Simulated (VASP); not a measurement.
Output of a VASP run:

### OSZICAR
```
       N       E                     dE             d eps       ncg     rms          rms(c)
DAV:   1    -0.751191414563E+01   -0.75119E+01   -0.29861E-01   560   0.451E+00    0.635E-01
DAV:   2    -0.751499019882E+01   -0.30761E-02   -0.24987E-02   572   0.888E-01    0.300E-01
DAV:   3    -0.751480097454E+01    0.18922E-03   -0.13308E-03   634   0.302E-01    0.130E-01
DAV:   4    -0.751472804809E+01    0.72926E-04   -0.11322E-04   636   0.102E-01    0.670E-02
DAV:   5    -0.751470472906E+01    0.23319E-04   -0.25608E-05   728   0.462E-02    0.393E-02
DAV:   6    -0.751469763438E+01    0.70947E-05   -0.78914E-06   632   0.227E-02    0.244E-02
DAV:   7    -0.751469532319E+01    0.23112E-05   -0.19250E-06   508   0.122E-02    0.153E-02
DAV:   8    -0.751469453081E+01    0.79238E-06   -0.66748E-07   316   0.757E-03
   1 F= -.75146945E+01 E0= -.75146945E+01  d E =-.104881E-18
```

### OUTCAR
```
------------------------ aborting loop because EDIFF is reached ----------------------------------------
  FORCE on cell =-STRESS in cart. coord.  units (eV):
  Direction    XX          YY          ZZ          XY          YZ          ZX
  --------------------------------------------------------------------------------------
  Total       -0.5250794     -0.5250794     -0.5250794      0.0000000      0.0000000      0.0000000
  in kB      -14.6784200    -14.6784200    -14.6784200      0.0000000      0.0000000      0.0000000
  external PRESSURE =     -14.6784200 kB  Pullay stress =       0.0000000 kB
  volume of cell :       57.31
      direct lattice vectors                 reciprocal lattice vectors
     3.855541782  0.000000000  0.000000000     0.259366921  0.000000000  0.000000000
     0.000000000  3.855541782  0.000000000     0.000000000  0.259366921  0.000000000
     0.000000000  0.000000000  3.855541782     0.000000000  0.000000000  0.259366921
  FREE ENERGIE OF THE ION-ELECTRON SYSTEM (eV)
  ---------------------------------------------------
  free  energy   TOTEN  =        -7.5146945308 eV

  energy  without entropy=       -7.5146945308  energy(sigma->0) =       -7.51469453

  exchange ACFDT corr.  =         0.00000000  see jH, gK, PRB 81, 115126
```
(Selected blocks of OUTCAR.)

**POSCAR**
```
TlCl
1
    3.8555417817     0.0000000000     0.0000000000
    0.0000000000     3.8555417817     0.0000000000
    0.0000000000     0.0000000000     3.8555417817
Tl Cl
1 1
Direct
  0.0000000000   0.0000000000   0.0000000000
  0.5000000000   0.5000000000   0.5000000000
```

Question: Reconstruct the remaining input files.

Answer: Several could match; the one computed here: the input of the run itself, HSEsol screened hybrid, plane waves, VASP's PBE PAW potentials (set 64).

File KPOINTS:
```
Automatic mesh
0
gamma
 6 6 6
```

INCAR:
```
# general
SYSTEM   = TlCl
PREC     = Accurate
ENCUT    = 520   # plane-wave cut-off (eV)
LREAL    = F
LASPH    = T   # aspherical one-centre terms
ISYM     = 3

# electronic loop
EDIFF    = 1E-6   # SCF stop (eV)
NELM     = 60
ALGO     = Normal
LMAXMIX  = 4   # l cut-off of mixed one-centre charges

# smearing
ISMEAR   = 0
SIGMA    = 0.05   # width (eV)

# functional
GGA      = PS
LHFCALC  = T
AEXX     = 0.25
HFSCREEN = 0.2
PRECFOCK = Fast

# ions
ISIF     = 2

# output
LWAVE    = F
LCHARG   = F
```

POTCAR, in this order: Tl_d Cl (PBE.64 set). Program: vasp_std. Read from the step before: WAVECAR.

The compound is TlCl in the CsCl type structure. This cell is one point of a volume scan, at 0.97 of the reference volume. The cell's shape comes from a PBE relaxation.
